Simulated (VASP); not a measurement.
# MnSe (zincblende type) (F-43m) in VASP: single point with r2SCAN

Aim: the single point of MnSe (zincblende type) with r2SCAN.

Everything below comes from runs of VASP 6.6.1. Logs are shortened: lines on timing, memory, paths and dates and some standing lists are left out, and cuts for length are marked.

### 1 The cell of the first run

It takes space group F-43m (No. 216, cubic). Conventional cell: a = 5.821 Å, b = 5.821 Å, c = 5.821 Å, α = 90.00°, β = 90.00°, γ = 90.00°. Mn (site symmetry -43m) has 4 Se at 2.52 Å within 3.3 Å. Within 3.3 Å of Se (site symmetry -43m) lie 4 Mn at 2.52 Å.

### 2 Single point, r2SCAN, collinear spin, ferromagnetic start (24.65 Å³/atom)

The input, POSCAR:

```
MnSe
1.0
    0.0000000000      2.9102677359      2.9102677359
    2.9102677359      0.0000000000      2.9102677359
    2.9102677359      2.9102677359      0.0000000000
Mn Se
1 1
Direct
    0.0000000000      0.0000000000      0.0000000000
    0.2500000000      0.2500000000      0.2500000000
```

The input, INCAR.step1:

```
PREC = Accurate
ENCUT = 520
ISMEAR = -1
SIGMA = 0.05
LREAL = False
LASPH = True
NELM = 150
ISPIN = 2
MAGMOM = 3 0
LMAXMIX = 4
NBANDS = 20
GGA = PE
ALGO = Normal
EDIFF = 1E-4
LWAVE = True
LCHARG = False
```

The input, INCAR.step2:

```
PREC = Accurate
ENCUT = 520
EDIFF = 1E-6
ISMEAR = -1
SIGMA = 0.05
LREAL = False
LASPH = True
NELM = 150
ALGO = Normal
ISIF = 2
LWAVE = False
LCHARG = True
ISPIN = 2
MAGMOM = 3 0
LORBIT = 11
LMAXMIX = 4
METAGGA = R2SCAN
LMIXTAU = True
LELF = True
LVHAR = True
NBANDS = 20
ISTART = 1
```

The input, KPOINTS:

```
regular mesh
0
Gamma
  13 13 13
```

Potentials or basis: VASP PAW PBE potentials, release 64 (Mn_pv, Se).

On the command line:

```
$ cat potpaw_PBE.64/Mn_pv/POTCAR potpaw_PBE.64/Se/POTCAR > POTCAR
$ cp INCAR.step1 INCAR
$ mpirun -np 1 vasp_std > vasp.out
$ cp INCAR.step2 INCAR
$ mpirun -np 1 vasp_std > vasp.out
```

OUTCAR:

```text
PREC = Accurate
   ENCUT = 520
   EDIFF = 1E-6
   ISMEAR = -1
   LREAL = False
   LASPH = True
   NELM = 150
   ISIF = 2
   ISPIN = 2
   LORBIT = 11
   METAGGA = R2SCAN
   ISTART = 1

 ion  position               nearest neighbor table
   1  0.000  0.000  0.000-   2 2.52   2 2.52   2 2.52   2 2.52
   2  0.250  0.250  0.250-   1 2.52   1 2.52   1 2.52   1 2.52

  LATTYP: Found a face centered cubic cell.
 ALAT       =     5.8205354718

  Lattice vectors:

 A1 = (   0.0000000000,   2.9102677359,   2.9102677359)
 A2 = (   2.9102677359,   0.0000000000,   2.9102677359)
 A3 = (   2.9102677359,   2.9102677359,   0.0000000000)

Analysis of symmetry for initial positions (statically):
=====================================================================
 Subroutine PRICEL returns:
 Original cell was already a primitive cell.

 Routine SETGRP: Setting up the symmetry group for a
 face centered cubic supercell.

 Subroutine GETGRP returns: Found 24 space group operations
 (whereof 24 operations were pure point group operations)
 out of a pool of 48 trial point group operations.

The static configuration has the point symmetry T_d .

Analysis of symmetry for dynamics (positions and initial velocities):
=====================================================================
 Subroutine PRICEL returns:
 Original cell was already a primitive cell.

 Routine SETGRP: Setting up the symmetry group for a
 face centered cubic supercell.

 Subroutine GETGRP returns: Found 24 space group operations
 (whereof 24 operations were pure point group operations)
 out of a pool of 48 trial point group operations.

The dynamic configuration has the point symmetry T_d .

Analysis of structural, dynamic, and magnetic symmetry:
=====================================================================
 Subroutine PRICEL returns:
 Original cell was already a primitive cell.

 Routine SETGRP: Setting up the symmetry group for a
 face centered cubic supercell.

 Subroutine GETGRP returns: Found 24 space group operations
 (whereof 24 operations were pure point group operations)
 out of a pool of 48 trial point group operations.

The overall configuration has the point symmetry T_d .

 Subroutine INISYM returns: Found 24 space group operations
 (whereof 24 operations are pure point group operations),
 and found     1 'primitive' translations

----------------------------------------------------------------------------------------

                                     Primitive cell

  volume of cell :      49.2979

  direct lattice vectors                    reciprocal lattice vectors
     0.000000000  2.910267736  2.910267736    -0.171805499  0.171805499  0.171805499
     2.910267736  0.000000000  2.910267736     0.171805499 -0.171805499  0.171805499
     2.910267736  2.910267736  0.000000000     0.171805499  0.171805499 -0.171805499

  length of vectors
     4.115740102  4.115740102  4.115740102     0.297575853  0.297575853  0.297575853

  position of ions in fractional coordinates (direct lattice)
     0.000000000  0.000000000  0.000000000
     0.250000000  0.250000000  0.250000000

  ion indices of the primitive-cell ions
   primitive index   ion index
                 1           1
                 2           2

----------------------------------------------------------------------------------------

 KPOINTS: regular mesh

Automatic generation of k-mesh.
 Grid dimensions read from file:
 generate k-points for:   13   13   13

 Generating k-lattice:

  Cartesian coordinates                     Fractional coordinates (reciprocal lattice)
    -0.013215808  0.013215808  0.013215808     0.076923077  0.000000000  0.000000000
     0.013215808 -0.013215808  0.013215808     0.000000000  0.076923077  0.000000000
     0.013215808  0.013215808 -0.013215808     0.000000000  0.000000000  0.076923077

  Length of vectors
     0.022890450  0.022890450  0.022890450

  Shift w.r.t. Gamma in fractional coordinates (k-lattice)
     0.000000000  0.000000000  0.000000000

 Subroutine IBZKPT returns following result:
 ===========================================

 Found     84 irreducible k-points:

 Following reciprocal coordinates:
            Coordinates               Weight
  0.000000  0.000000  0.000000      1.000000
  0.076923  0.000000  0.000000      8.000000
  0.153846  0.000000  0.000000      8.000000
  0.230769  0.000000  0.000000      8.000000
  0.307692  0.000000  0.000000      8.000000
  0.384615  0.000000  0.000000      8.000000
[... 16 lines left out ...]
  0.384615  0.153846  0.000000     24.000000
  0.461538  0.153846  0.000000     24.000000
 [... further k-points ...]
   k-points           NKPTS =     84   k-points in BZ     NKDIM =     84   number of bands    NBANDS=     20
   number of dos      NEDOS =    301   number of ions     NIONS =      2
   total plane-waves  NPLWV =  32768
   dimension x,y,z NGX =    32 NGY =   32 NGZ =   32
   dimension x,y,z NGXF=    64 NGYF=   64 NGZF=   64
   ions per type =               1   1
   NGX,Y,Z   is equivalent  to a cutoff of  12.93, 12.93, 12.93 a.u.
   NGXF,Y,Z  is equivalent  to a cutoff of  25.85, 25.85, 25.85 a.u.
 SYSTEM =  unknown system
   PREC   = accura    normal or accurate (medium, high low for compatibility)
   ISTART =      1    job   : 0-new  1-cont  2-samecut
   ICHARG =      0    charge: 1-file 2-atom 10-const
   ISPIN  =      2    spin polarized calculation?
   LNONCOLLINEAR =      F non collinear calculations
   LSORBIT =      F    spin-orbit coupling
   LASPH  =      T    aspherical Exc in radial PAW
   ENCUT  =  520.0 eV  38.22 Ry    6.18 a.u.   7.65  7.65  7.65*2*pi/ulx,y,z
   NELM   =    150;   NELMIN=  2; NELMDL=  0     # of ELM steps
   EDIFF  = 0.1E-05   stopping-criterion for ELM
   LREAL  =      F    real-space projection
   EDIFFG = 0.1E-04   stopping-criterion for IOM
   NSW    =      0    number of steps for IOM
   IBRION =     -1    ionic relax: 0-MD 1-quasi-New 2-CG
   NFREE  =      0    steps in history (QN), initial steepest desc. (CG)
   ISIF   =      2    stress and relaxation
   ISYM   =      2    0-nonsym 1-usesym 2-fastsym
   POTIM  = 0.5000    time-step for ionic-motion
   TEBEG  =    0.0;   TEEND  =   0.0 temperature during run
   PSTRESS=    0.0 pullay stress
   NELECT =      19.0000    total number of electrons
   NUPDOWN=      -1.0000    fix difference up-down
   EMIN   =  10.00;   EMAX   =-10.00  energy-range for DOS
   EFERMI =   0.00;   METHOD = LEGACY
   ISMEAR =    -1;   SIGMA  =   0.05  broadening in eV -4-tet -1-fermi 0-gaus
   EFERMI_NEDOS =   21; number of points for ismear=-14 and -15
   IALGO  =     38    algorithm
   IMIX   =      4    mixing-type and parameters
     AMIX     =   0.40;   BMIX     =  1.00
     AMIX_MAG =   1.60;   BMIX_MAG =  1.00
  volume/ion in A,a.u.               =      24.65       166.34
  Fermi-wavevector in a.u.,A,eV,Ry     =   1.191378  2.251379 19.311874  1.419383
  Thomas-Fermi vector in A             =   2.327441
   LORBIT       =     11    0 simple, 1 ext, 2 COOP (PROOUT), +10 PAW based schemes
   METAGGA = R2SCAN    functional components
   LHFCALC =     F    Hartree Fock is set to
   AEXX    =    0.0000 exact exchange contribution
   IVDW    =     0    specifies the selected vdW correction
   LEPSILON=     F    determine dielectric tensor
   LRPA    =     F    only Hartree local field effects (RPA)
 spin polarized calculation
  energy-cutoff  :      520.00
  volume of cell :       49.30
 maximum number of plane-waves:      1363
   NGX = 15   NGY = 15   NGZ = 15

 number of electron      19.0000012 magnetization       4.9998970

 Free energy of the ion-electron system (eV)
  ---------------------------------------------------
  ext. energy  EPLUGINS =         0.00000000
  ---------------------------------------------------
  free energy    TOTEN  =       -30.85828407 eV

  energy without entropy =      -30.85823753  energy(sigma->0) =      -30.85826080

 E-fermi :   3.9754     XC(G=0):  -9.6384

 val. band max:        3.7607604553   @ k =   0.0000   0.0000   0.0000
 cond. band min:       4.2904841515   @ k =   0.4615   0.4615   0.0000
 fundamental gap:      0.5297236962
 Fermi energy:         3.9753612284

 spin component 1

 k-point     1 :       0.0000    0.0000    0.0000
  band No.  band energies     occupation
      1     -49.6068      1.00000
      2     -49.6068      1.00000
      3     -49.6066      1.00000
      4     -10.7804      1.00000
      5      -1.4617      1.00000
      6      -1.4617      1.00000
[... 12 lines left out ...]
     19      14.6884      0.00000
     20      15.7289      0.00000

 k-point     2 :       0.0769    0.0000    0.0000
  band No.  band energies     occupation
      1     -49.6069      1.00000
      2     -49.6068      1.00000
      3     -49.6067      1.00000
      4     -10.7478      1.00000
      5      -1.5009      1.00000
      6      -1.4475      1.00000
[... 498 lines left out ...]
 k-point    24 :       0.4615    0.1538    0.0000
  band No.  band energies     occupation
      1     -49.6086      1.00000
      2     -49.6073      1.00000
      3     -49.6071      1.00000
      4     -10.1372      1.00000
      5      -1.9424      1.00000
      6      -1.2853      1.00000
[... 12 lines left out ...]
     19      16.3415      0.00000
     20      17.6803      0.00000

 [... further k-points ...]

 spin component 2

 k-point     1 :       0.0000    0.0000    0.0000
  band No.  band energies     occupation
      1     -43.4330      1.00000
      2     -43.4330      1.00000
      3     -43.4329      1.00000
      4     -10.5312      1.00000
      5       0.7169      1.00000
      6       0.7169      1.00000
[... 12 lines left out ...]
     19      15.9380      0.00000
     20      16.8233      0.00000

 k-point     2 :       0.0769    0.0000    0.0000
  band No.  band energies     occupation
      1     -43.4332      1.00000
      2     -43.4330      1.00000
      3     -43.4329      1.00000
      4     -10.5002      1.00000
      5       0.5528      1.00000
      6       0.7191      1.00000
[... 498 lines left out ...]
 k-point    24 :       0.4615    0.1538    0.0000
  band No.  band energies     occupation
      1     -43.4363      1.00000
      2     -43.4340      1.00000
      3     -43.4337      1.00000
      4      -9.9184      1.00000
      5      -1.1744      1.00000
      6       0.4130      1.00000
[... 12 lines left out ...]
     19      17.1283      0.00000
     20      18.6918      0.00000

 [... further k-points ...]
[... 5 lines left out ...]
  --------------------------------------------------------------------------------------
  -------------------------------------------------------------------------------------
  Total        0.9978720      0.9978720      0.9978720      0.0000000      0.0000000      0.0000000
  in kB       32.4307206     32.4307206     32.4307206      0.0000000      0.0000000      0.0000000
  external PRESSURE =      32.4307206 kB  Pullay stress =       0.0000000 kB

 VOLUME and BASIS-vectors are now :
 -----------------------------------------------------------------------------
  energy-cutoff  :      520.00
  volume of cell :       49.30
      direct lattice vectors                 reciprocal lattice vectors
     0.000000000  2.910267736  2.910267736    -0.171805499  0.171805499  0.171805499
     2.910267736  0.000000000  2.910267736     0.171805499 -0.171805499  0.171805499
     2.910267736  2.910267736  0.000000000     0.171805499  0.171805499 -0.171805499

 POSITION                                       TOTAL-FORCE (eV/Angst)
 -----------------------------------------------------------------------------------
      0.00000      0.00000      0.00000        -0.000000     -0.000000     -0.000000
      1.45513      1.45513      1.45513         0.000000      0.000000      0.000000
 -----------------------------------------------------------------------------------
    total drift:                                0.000019      0.000019      0.000019

  FREE ENERGIE OF THE ION-ELECTRON SYSTEM (eV)
  ---------------------------------------------------
  free  energy   TOTEN  =       -30.8582840685 eV

  energy  without entropy=      -30.8582375308  energy(sigma->0) =      -30.85826080

 total charge

# of ion       s       p       d       tot
------------------------------------------
    1        0.279   6.207   4.876  11.362
    2        1.426   2.542   0.028   3.996
--------------------------------------------------
tot          1.706   8.749   4.903  15.358

 magnetization (x)

# of ion       s       p       d       tot
------------------------------------------
    1        0.054   0.066   4.351   4.471
    2        0.012   0.043   0.020   0.075
--------------------------------------------------
tot          0.066   0.109   4.371   4.546
```

Wall time 8.6 min (1 thread of Intel Xeon 8259CL, shared host); peak memory 0.3 GiB.

Results:

```
Free energy                                           : -30.8583 eV
Pressure                                              : 3.2 GPa
Band gap on the k mesh                                : 0.53 eV (least direct gap 0.91 eV)
Net moment                                            : 5.00 μB per cell
Site moments                                          : Mn +4.47; Se +0.07 μB
Valence electrons inside the program's atomic spheres : Mn 11.36; Se 4.00
```

Levels at points of the mesh, in eV from the valence-band top:
Spin up:
```tsv
k point	band 10	band 11	band 12	band 13	band 14	band 15
(0.00, 0.00, 0.00)	0.00	0.00	0.00	0.91	5.71	5.71
```
Spin down:
| k point | band 3 | band 4 | band 5 | band 6 | band 7 | band 8 | band 9 | band 10 | band 11 | band 12 |
| --- | --- | --- | --- | --- | --- | --- | --- | --- | --- | --- |
| (0.00, 0.00, 0.00) | -47.19 | -14.29 | -3.04 | -3.04 | -3.04 | 1.57 | 1.57 | 2.18 | 3.74 | 3.74 |

Caveat: the cell stands under pressure; the PAW data sets were made with another functional, which shifts forces and pressure a little; an odd mesh through Γ misses points on the zone boundary, where band edges can lie; a cell with one magnetic atom can't hold antiferromagnetic order, which such compounds often take.
